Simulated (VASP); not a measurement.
An input for Quantum ESPRESSO's pw.x (written as the equivalent of a VASP run, and not itself run):

```
&CONTROL
  calculation = 'scf'
  pseudo_dir = './pseudo'
  outdir = './out'
  tprnfor = .true.
  tstress = .true.
/
&SYSTEM
  ibrav = 0
  nat = 2
  ntyp = 1
  ecutwfc = 84
  occupations = 'smearing'
  smearing = 'methfessel-paxton'
  degauss = 0.00735
  input_dft = 'pbe'
/
&ELECTRONS
  conv_thr = 7.3e-09
  electron_maxstep = 100
/
ATOMIC_SPECIES
  As 74.922 As.upf
CELL_PARAMETERS angstrom
     3.7348206   -1.9191567   -0.0026907
     3.7252715    1.9005065   -0.0026907
     2.7544675   -0.0068862    3.1581030
ATOMIC_POSITIONS crystal
  As   0.2270881  0.2270881  0.2270881
  As   0.7729119  0.7729119  0.7729119
K_POINTS automatic
  10 10 10 0 0 0
```

Write the VASP files for the same calculation (PBE).

One answer among several that fit: 
**INCAR**
```
# general
SYSTEM  = As
PREC    = Accurate
ENCUT   = 480   # plane-wave cut-off (eV)
LREAL   = .False.
LASPH   = .True.   # aspherical one-centre terms

# electronic loop
EDIFF   = 1E-7   # SCF stop (eV)
NELM    = 100
ALGO    = Normal   # blocked Davidson
LMAXMIX = 4   # l cut-off of mixed one-centre charges

# smearing
ISMEAR  = 1
SIGMA   = 0.1   # width (eV)

# functional
GGA     = PE   # PBE

# ions
ISIF    = 2

# output
LWAVE   = .False.
LCHARG  = .False.
```

POSCAR:
```
As
1.0
  3.7348206456  -1.9191567202  -0.0026906552
  3.7252714876   1.9005064899  -0.0026906552
  2.7544675087  -0.0068861688   3.1581029982
As
2
direct
  0.2270880827   0.2270880827   0.2270880827
  0.7729119173   0.7729119173   0.7729119173
```

### KPOINTS
```
Automatic mesh
0
Gamma
10 10 10
0 0 0
```

POTCAR, in this order: As (PBE.64 set). Program: vasp_std.

Limits of the translation: the potentials are each code's own (VASP's PAW set, PseudoDojo norm-conserving files in pw.x), so ENCUT and ecutwfc are chosen apart and not converted; conv_thr bounds pw.x's estimated SCF error, while EDIFF bounds the energy change between steps.

The compound is As in the a7 structure. This cell was strained or had an atom moved on purpose.
